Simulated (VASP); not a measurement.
OSZICAR of a VASP run on HgSe (zinc blende):

**OSZICAR**
```
       N       E                     dE             d eps       ncg     rms          rms(c)
DAV:   1     0.978606136185E+02    0.97861E+02   -0.66968E+03  1144   0.890E+02
DAV:   2     0.447004963730E-01   -0.97816E+02   -0.94605E+02  1320   0.256E+02
DAV:   3    -0.464424743422E+01   -0.46889E+01   -0.46598E+01  1280   0.563E+01
DAV:   4    -0.467872124677E+01   -0.34474E-01   -0.34433E-01  1250   0.472E+00
DAV:   5    -0.467893695716E+01   -0.21571E-03   -0.21570E-03  1322   0.360E-01    0.888E+00
DAV:   6    -0.438131654942E+01    0.29762E+00   -0.55200E-01  1462   0.119E+01    0.651E+00
DAV:   7    -0.437814489594E+01    0.31717E-02   -0.18239E-01  1194   0.327E+00    0.342E+00
DAV:   8    -0.437662027071E+01    0.15246E-02   -0.11812E-02  1246   0.143E+00    0.126E+00
DAV:   9    -0.437660235621E+01    0.17915E-04   -0.12250E-03  1222   0.302E-01    0.130E-01
DAV:  10    -0.437658577753E+01    0.16579E-04   -0.76886E-04  1256   0.424E-01    0.440E-02
DAV:  11    -0.437659959585E+01   -0.13818E-04   -0.70396E-05  1190   0.117E-01    0.276E-02
DAV:  12    -0.437661079021E+01   -0.11194E-04   -0.24923E-05  1230   0.577E-02    0.176E-02
DAV:  13    -0.437660914411E+01    0.16461E-05   -0.63314E-06  1188   0.279E-02    0.648E-03
DAV:  14    -0.437660923363E+01   -0.89518E-07   -0.78311E-07   910   0.706E-03
   1 F= -.43766092E+01 E0= -.43764786E+01  d E =-.261202E-03  mag=     0.0000     0.0000    -0.0000
```

Question: Which electronic solver shows in the log?

Answer: It is blocked Davidson (ALGO = Normal, or the opening steps of other solvers). The INCAR had ALGO = Normal.

Question: How was spin treated?

Answer: With non-collinear spinors: mag has three components.

Question: Can the final energy be trusted as converged?

Answer: Self-consistency was reached. It stopped with EDIFF = 1E-6, NELM = 100 (PBE GGA with spin-orbit coupling, plane waves, VASP's PBE PAW potentials (set 64)).

The compound is HgSe in the zinc blende structure. It was relaxed first, which changed the volume by +9 %.
